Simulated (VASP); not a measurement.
# N2 in VASP: notebook, part 2 of 2

VASP 6.6.1. Earlier steps stand in the parts before.

**3. Relaxation of the atoms, PBE0**

The input, POSCAR:

```
N
1.0
   12.0000000000      0.0000000000      0.0000000000
    0.0000000000     12.5000000000      0.0000000000
    0.0000000000      0.0000000000     13.0000000000
N
2
Direct
    0.4500000000      0.4700000000      0.4576076395
    0.4500000000      0.4700000000      0.5423923605
```

The input, INCAR.step1:

```
SYSTEM = N
PREC = Accurate
ENCUT = 520
EDIFF = 1E-5
ISMEAR = 0
SIGMA = 0.01
LREAL = .FALSE.
LASPH = .TRUE.
NELM = 60
ALGO = Normal
LWAVE = .TRUE.
LCHARG = .FALSE.
GGA = PE
NBANDS = 12
LUSENCCL = .FALSE.
```

The input, INCAR.step2:

```
SYSTEM = N
PREC = Accurate
ENCUT = 520
EDIFF = 1E-6
ISMEAR = 0
SIGMA = 0.01
LREAL = .FALSE.
LASPH = .TRUE.
NELM = 60
ALGO = Normal
ISIF = 2
LWAVE = .FALSE.
LCHARG = .FALSE.
GGA = PE
LHFCALC = .TRUE.
AEXX = 0.25
PRECFOCK = Normal
IBRION = 2
NSW = 80
EDIFFG = -0.01
ISTART = 1
LUSENCCL = .FALSE.
```

The input, KPOINTS:

```
Automatic mesh
0
G
  1 1 1
  0 0 0
```

Potentials or basis: VASP PAW PBE potentials, release 64 (N).

On the command line:

```
> cat potpaw_PBE.64/N/POTCAR > POTCAR
> cp INCAR.step1 INCAR
> mpirun -np 1 vasp_gam > vasp.out
> cp INCAR.step2 INCAR
> mpirun -np 1 vasp_gam > vasp.out
```

OUTCAR:

```text
SYSTEM = N
   PREC = Accurate
   ENCUT = 520
   EDIFF = 1E-6
   ISMEAR = 0
   LREAL = .FALSE.
   LASPH = .TRUE.
   NELM = 60
   ISIF = 2
   GGA = PE
   LHFCALC = .TRUE.
   AEXX = 0.25
   PRECFOCK = Normal
   IBRION = 2
   NSW = 80
   EDIFFG = -0.01
   ISTART = 1

 ion  position               nearest neighbor table
   1  0.450  0.470  0.458-   2 1.10
   2  0.450  0.470  0.542-   1 1.10

  LATTYP: Found a simple orthorhombic cell.
 ALAT       =    12.0000000000
 B/A-ratio  =     1.0416666667
 C/A-ratio  =     1.0833333333

  Lattice vectors:

 A1 = (  12.0000000000,   0.0000000000,   0.0000000000)
 A2 = (   0.0000000000,  12.5000000000,   0.0000000000)
 A3 = (   0.0000000000,   0.0000000000,  13.0000000000)

Analysis of symmetry for initial positions (statically):
=====================================================================
 Subroutine PRICEL returns:
 Original cell was already a primitive cell.

 Routine SETGRP: Setting up the symmetry group for a
 simple orthorhombic supercell.

 Subroutine GETGRP returns: Found  8 space group operations
 (whereof  2 operations were pure point group operations)
 out of a pool of  8 trial point group operations.

The static configuration has the point symmetry C_1h.
 The point group associated with its full space group is D_2h.

Analysis of symmetry for dynamics (positions and initial velocities):
=====================================================================
 Subroutine PRICEL returns:
 Original cell was already a primitive cell.

 Routine SETGRP: Setting up the symmetry group for a
 simple orthorhombic supercell.

 Subroutine GETGRP returns: Found  8 space group operations
 (whereof  2 operations were pure point group operations)
 out of a pool of  8 trial point group operations.
[... 93 lines left out ...]
   ISMEAR =     0;   SIGMA  =   0.01  broadening in eV -4-tet -1-fermi 0-gaus
   EFERMI_NEDOS =   21; number of points for ismear=-14 and -15
   IALGO  =     38    algorithm
   IMIX   =      1    mixing-type and parameters
     AMIX     =   0.40;   BMIX     =  1.00
     AMIX_MAG =   1.60;   BMIX_MAG =  1.00
  volume/ion in A,a.u.               =     975.00      6579.62
  Fermi-wavevector in a.u.,A,eV,Ry     =   0.282312  0.533493  1.084388  0.079700
  Thomas-Fermi vector in A             =   1.132971
   LORBIT       =      0    0 simple, 1 ext, 2 COOP (PROOUT), +10 PAW based schemes
   GGA     = PE    functional components
   LHFCALC =     T    Hartree Fock is set to
   PRECFOCK=normal    Normal, Fast or Accurate (Low or Medium for compatibility)
   ENCUT4O =  -1.0   cutoff for four orbital integrals eV
   NKREDX  =     1    reduce k-point grid by
   NKREDY  =     1    reduce k-point grid by
   NKREDZ  =     1    reduce k-point grid by
   AEXX    =    0.2500 exact exchange contribution
   HFSCREEN=    0.0000 screening length (either q_TF or 0.3 A-1)
   HFSCREENC=   0.0000 screening length for correlation (either q_TF or 0.3 A-1)
   ENCUTFOCK=  -1.0 apply spherical cutoff to Coloumb kernel
   IVDW    =     0    specifies the selected vdW correction
   LEPSILON=     F    determine dielectric tensor
   LRPA    =     F    only Hartree local field effects (RPA)
 conjugate gradient relaxation of ions
 non-spin polarized calculation
 Gauss-broadening in eV      SIGMA  =   0.01
  energy-cutoff  :      520.00
  volume of cell :     1950.00
 maximum number of plane-waves:     26244
 NGX is ok and might be reduce to    90
  NGX = 70; NGY = 70; NGZ = 80

--------------------------------------- Ionic step        1  -------------------------------------------

 number of electron      10.0000001 magnetization

 Free energy of the ion-electron system (eV)
  ---------------------------------------------------
  ext. energy  EPLUGINS =         0.00000000
  ---------------------------------------------------
  free energy    TOTEN  =       -21.69066173 eV

  energy without entropy =      -21.69066173  energy(sigma->0) =      -21.69066173

------------------------ aborting loop because EDIFF is reached ----------------------------------------

  FORCE on cell =-STRESS in cart. coord.  units (eV):
  Direction    XX          YY          ZZ          XY          YZ          ZX
  --------------------------------------------------------------------------------------
  -------------------------------------------------------------------------------------
  Total       -0.0754153     -0.0752526     -0.0677572      0.0000000      0.0000000      0.0000000
  in kB       -0.0619635     -0.0618298     -0.0556713      0.0000000      0.0000000      0.0000000
  external PRESSURE =      -0.0598215 kB  Pullay stress =       0.0000000 kB
[... 59 lines left out ...]
--------------------------------------- Ionic step        3  -------------------------------------------

 number of electron      10.0000001 magnetization

 Free energy of the ion-electron system (eV)
  ---------------------------------------------------
  ext. energy  EPLUGINS =         0.00000000
  ---------------------------------------------------
  free energy    TOTEN  =       -21.69070142 eV

  energy without entropy =      -21.69070142  energy(sigma->0) =      -21.69070142

 E-fermi : -12.0088     XC(G=0):  -0.2758

 val. band max:      -12.0742816006   @ k =   0.0000   0.0000   0.0000
 cond. band min:      -0.6234888917   @ k =   0.0000   0.0000   0.0000
 fundamental gap:     11.4507927089
 Fermi energy:       -12.0087654741

 k-point     1 :       0.0000    0.0000    0.0000
  band No.  band energies     occupation
      1     -31.5057      2.00000
      2     -15.5838      2.00000
      3     -13.1171      2.00000
      4     -13.1170      2.00000
      5     -12.0743      2.00000
      6      -0.6235      0.00000
      7      -0.6231      0.00000
      8      -0.0630      0.00000
      9       0.7963      0.00000
[... 27 lines left out ...]
  FREE ENERGIE OF THE ION-ELECTRON SYSTEM (eV)
  ---------------------------------------------------
  free  energy   TOTEN  =       -21.6907014201 eV

  energy  without entropy=      -21.6907014201  energy(sigma->0) =      -21.69070142

 reached required accuracy - stopping structural energy minimisation
```

OSZICAR.step1:

```text
N       E                     dE             d eps       ncg     rms          rms(c)
DAV:   1     0.122174532825E+03    0.12217E+03   -0.18012E+03    24   0.408E+02
DAV:   2     0.299339984851E+02   -0.92241E+02   -0.90016E+02    44   0.585E+01
DAV:   3    -0.125280354184E+02   -0.42462E+02   -0.42395E+02    32   0.857E+01
DAV:   4    -0.175078509862E+02   -0.49798E+01   -0.49793E+01    40   0.372E+01
DAV:   5    -0.175226153977E+02   -0.14764E-01   -0.14764E-01    28   0.177E+00    0.800E+00
DAV:   6    -0.168138377623E+02    0.70878E+00   -0.97764E-01    40   0.637E+00    0.456E+00
DAV:   7    -0.166458284235E+02    0.16801E+00   -0.74478E-01    32   0.543E+00    0.116E+00
DAV:   8    -0.166386716043E+02    0.71568E-02   -0.57113E-02    24   0.162E+00    0.191E-01
DAV:   9    -0.166388016664E+02   -0.13006E-03   -0.20579E-03    32   0.323E-01    0.977E-02
DAV:  10    -0.166400447047E+02   -0.12430E-02   -0.15790E-04    24   0.795E-02    0.443E-02
DAV:  11    -0.166406812704E+02   -0.63657E-03   -0.24396E-04    24   0.766E-02    0.212E-02
DAV:  12    -0.166417467877E+02   -0.10655E-02   -0.20923E-04    24   0.570E-02    0.316E-02
DAV:  13    -0.166418597762E+02   -0.11299E-03   -0.15663E-05    32   0.181E-02    0.113E-02
DAV:  14    -0.166423425511E+02   -0.48277E-03   -0.38739E-05    32   0.260E-02    0.557E-03
DAV:  15    -0.166424407842E+02   -0.98233E-04   -0.65175E-06    24   0.106E-02    0.611E-03
DAV:  16    -0.166424819815E+02   -0.41197E-04   -0.22563E-06    24   0.808E-03    0.129E-03
DAV:  17    -0.166424957696E+02   -0.13788E-04   -0.17228E-07    24   0.260E-03    0.120E-03
DAV:  18    -0.166425041833E+02   -0.84138E-05   -0.16769E-07    24   0.159E-03
   1 F= -.16642504E+02 E0= -.16642504E+02  d E =-.430344E-61
```

It took 67 s on 1 × NVIDIA H100 80GB with 1 thread of AMD EPYC 7R13 (Zen 3), shared host; peak memory 1.8 GiB.

Results:

| Item | Value |
| --- | --- |
| Free energy | -21.6907 eV |
| Energy gained by relaxing | 0.0 meV/atom |
| Ionic steps | 3 |
| Largest force after relaxing | 0.005 eV/Å |
| Gap between the frontier levels | 11.45 eV |

Forces on the atoms (eV/Å):
```
N    0.000  0.000  0.005
N    0.000  0.000 -0.005
```

Final structure:
```
N
1.0
    12.00000    0.00000    0.00000
     0.00000   12.50000    0.00000
     0.00000    0.00000   13.00000
N
2
Direct
  0.45000 0.47000 0.45760
  0.45000 0.47000 0.54240
```

Caveat: the standard files for N, O and F lose accuracy on very short bonds; the PAW data sets were made with another functional, which shifts forces and pressure a little.
